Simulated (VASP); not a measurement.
# Ta2Ni3Ge (P4/mmm) in VASP: further runs, part 2 of 2

VASP 6.6.1.

**3. Single point, PBE, collinear spin, ferromagnetic start**

This run uses another cell than the first one, of 17.78 Å³/atom.

Input file INCAR:

```
PREC = Accurate ; ENCUT = 600
EDIFF = 1E-6 ; ISMEAR = 0
SIGMA = 0.1 ; LREAL = False
LASPH = True ; NELM = 200
ALGO = Normal ; ISIF = 2
LWAVE = False ; LCHARG = True
ISPIN = 2 ; MAGMOM = 0 0 2 2 2 0
LORBIT = 11 ; LMAXMIX = 4
GGA = PE ; LELF = True
LVHAR = True ; NBANDS = 46
GGA_COMPAT = False
```

Input file KPOINTS:

```
regular mesh
0
Gamma
  4 4 4
```

Input file POSCAR:

```
Ta2Ni3Ge
1.0
    3.4622763309      0.0000000000      0.0000000000
    0.0000000000      3.4622763309      0.0000000000
    0.0000000000      0.0000000000      8.8998747669
Ta Ni Ge
2 3 1
Direct
    0.0000000000      0.0000000000      0.0000000000
    0.0000000000      0.0000000000      0.5000000000
    0.5000000000      0.5000000000      0.2483613336
    0.5000000000      0.5000000000      0.7516386664
    0.5000000000      0.5000000000      0.0000000000
    0.5000000000      0.5000000000      0.5000000000
```

Potentials or basis: VASP PAW PBE potentials, release 64 (Ta_pv, Ni, Ge_d).

Started as:

```console
$ cat potpaw_PBE.64/Ta_pv/POTCAR potpaw_PBE.64/Ni/POTCAR potpaw_PBE.64/Ge_d/POTCAR > POTCAR
$ mpirun -np 1 vasp_std > vasp.out
```

OUTCAR:

```text
PREC = Accurate
   ENCUT = 600
   EDIFF = 1E-6
   ISMEAR = 0
   LREAL = False
   LASPH = True
   NELM = 200
   ISIF = 2
   ISPIN = 2
   LORBIT = 11
   GGA = PE

 ion  position               nearest neighbor table
   1  0.000  0.000  0.000-   5 2.45   5 2.45   5 2.45   5 2.45   4 3.30   4 3.30   3 3.30   4 3.30
                             3 3.30   3 3.30   4 3.30   3 3.30
   2  0.000  0.000  0.500-   6 2.45   6 2.45   6 2.45   6 2.45   4 3.32   4 3.32   3 3.32   4 3.32
                             3 3.32   3 3.32   4 3.32   3 3.32
   3  0.500  0.500  0.248-   5 2.21   6 2.24   1 3.30   1 3.30   1 3.30   1 3.30   2 3.32   2 3.32
                             2 3.32   2 3.32
   4  0.500  0.500  0.752-   5 2.21   6 2.24   1 3.30   1 3.30   1 3.30   1 3.30   2 3.32   2 3.32
                             2 3.32   2 3.32
   5  0.500  0.500  0.000-   3 2.21   4 2.21   1 2.45   1 2.45   1 2.45   1 2.45
   6  0.500  0.500  0.500-   3 2.24   4 2.24   2 2.45   2 2.45   2 2.45   2 2.45

  LATTYP: Found a simple tetragonal cell.
[... 1964 lines left out ...]
      1.73114      1.73114      6.68949         0.000000      0.000000      0.057710
      1.73114      1.73114      0.00000         0.000000     -0.000000      0.000000
      1.73114      1.73114      4.44994         0.000000     -0.000000      0.000000
 -----------------------------------------------------------------------------------
    total drift:                                0.000000      0.000000      0.000000

  FREE ENERGIE OF THE ION-ELECTRON SYSTEM (eV)
  ---------------------------------------------------
  free  energy   TOTEN  =       -39.8347909978 eV

  energy  without entropy=      -39.8021831473  energy(sigma->0) =      -39.81848707

 total charge

# of ion       s       p       d       tot
------------------------------------------
    1        0.348   6.103   2.175   8.625
    2        0.283   6.149   2.398   8.830
    3        0.402   0.318   8.379   9.099
    4        0.402   0.318   8.379   9.099
    5        0.682   0.608   8.367   9.657
    6        1.167   1.607  10.121  12.895
--------------------------------------------------
tot          3.283  15.103  39.818  58.204

 magnetization (x)

# of ion       s       p       d       tot
------------------------------------------
    1       -0.000  -0.000  -0.000  -0.000
    2        0.000   0.000   0.000   0.000
    3        0.000   0.000   0.000   0.000
    4        0.000   0.000   0.000   0.000
    5       -0.000  -0.000   0.000   0.000
    6       -0.000  -0.000   0.000  -0.000
--------------------------------------------------
tot          0.000  -0.000   0.001   0.001
```

stdout:

```text
POSCAR found type information on POSCAR TaNiGe
 POSCAR found :  3 types and       6 ions
 scaLAPACK will be used
 LDA part: xc-table for (Slater+PW92), standard interpolation
 POSCAR, INCAR and KPOINTS ok, starting setup
 FFT: planning ... GRIDC
 FFT: planning ... GRID_SOFT
 FFT: planning ... GRID
 WAVECAR not read
 entering main loop
```

Wall time 8.4 min (1 thread of Oxide Virtual Turin-like, shared host); peak memory 0.34 GiB.

What came out:

| Quantity | Value |
| --- | --- |
| Free energy | -39.8348 eV |
| Pressure | 0.2 GPa |
| Largest force | 0.058 eV/Å |
| Band gap on the k mesh | zero (filled and empty bands overlap) |
| Net moment | 0.00 μB per cell |
| Valence electrons inside the program's atomic spheres | Ta 8.62, 8.83; Ni 9.10, 9.66 (each value once); Ge 12.89 |

Forces on the atoms (eV/Å):
```
Ta   0.000  0.000  0.000
Ta   0.000  0.000  0.000
Ni   0.000  0.000 -0.058
Ni   0.000  0.000  0.058
Ni   0.000  0.000  0.000
Ge   0.000  0.000  0.000
```

Stress tensor (GPa, compression positive):
```
0.10 0.00 0.00
0.00 0.10 0.00
0.00 0.00 0.33
```

Levels at points of the mesh, in eV from the Fermi level:
Spin up:
```csv
k point,band 29,band 30,band 31,band 32,band 33,band 34,band 35,band 36,band 37,band 38
"(0.00, 0.00, 0.00)",-0.74,-0.71,-0.49,-0.12,0.80,1.02,1.02,1.14,1.29,1.85
"(0.50, 0.00, 0.00)",-1.11,-0.89,-0.88,-0.82,-0.49,-0.38,0.02,0.42,1.38,1.46
"(0.50, 0.50, 0.00)",-0.50,-0.29,-0.13,-0.13,0.35,0.97,1.14,1.14,1.43,1.45
"(0.00, 0.00, 0.50)",-1.01,-0.75,-0.69,0.58,0.80,1.00,1.00,1.20,1.29,1.61
"(0.50, 0.00, 0.50)",-1.01,-0.99,-0.71,-0.54,-0.51,-0.41,-0.33,-0.09,1.42,1.57
"(0.50, 0.50, 0.50)",-0.51,-0.50,-0.25,-0.25,0.43,0.99,0.99,1.10,1.16,1.68
```
Spin down:
| k point | band 30 | band 31 | band 32 | band 33 | band 34 | band 35 | band 36 | band 37 |
| --- | --- | --- | --- | --- | --- | --- | --- | --- |
| (0.00, 0.00, 0.00) | -0.71 | -0.49 | -0.12 | 0.80 | 1.02 | 1.02 | 1.14 | 1.29 |
| (0.50, 0.00, 0.00) | -0.89 | -0.88 | -0.82 | -0.49 | -0.38 | 0.02 | 0.42 | 1.38 |
| (0.50, 0.50, 0.00) | -0.29 | -0.13 | -0.13 | 0.35 | 0.97 | 1.14 | 1.14 | 1.43 |
| (0.00, 0.00, 0.50) | -0.75 | -0.69 | 0.58 | 0.80 | 1.00 | 1.00 | 1.20 | 1.29 |
| (0.50, 0.00, 0.50) | -0.99 | -0.71 | -0.54 | -0.51 | -0.41 | -0.33 | -0.09 | 1.42 |
| (0.50, 0.50, 0.50) | -0.50 | -0.25 | -0.25 | 0.43 | 0.99 | 0.99 | 1.10 | 1.16 |

Caveat: the k points lie up to 0.45 Å⁻¹ apart, too coarse for converged energies and pressures of a metal; the moments typed at the start vanished in this run; spin-orbit coupling is left out, which moves the levels of the heavy elements.
